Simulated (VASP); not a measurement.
Computed with PBEsol GGA, VASP's PBE PAW potentials (set 64) (plane waves; VASP). For the first row: Settings: 400 eV cut-off, 9×9×9 Γ-centred mesh, tetrahedra with Blöchl corrections, potentials Ge_d Se.

```tsv
system	energy (eV/atom)
GeSe₂ (relaxed from the fluorite structure, space group Fm-3m)	-3.9801
Ge (diamond)	-4.9367
Se (trig)	-3.8532
```

The references are the elements' solids at the same level; no temperature or zero-point terms are added.    Without a dispersion term in the relaxation, distances and binding between the weakly bound layers, chains or molecules are unreliable, and so is what depends on them.

The fluorite cell is hypothetical: real GeSe₂ crystallises in a layered structure of GeSe₄ tetrahedra.

What is the formation energy per atom of GeSe₂ in the hypothetical fluorite structure?

The references average (1×(-4.9367) + 2×(-3.8532))/3 = -4.2144 eV, so the formation energy is -3.9801 − (-4.2144) = 0.234 eV/atom.
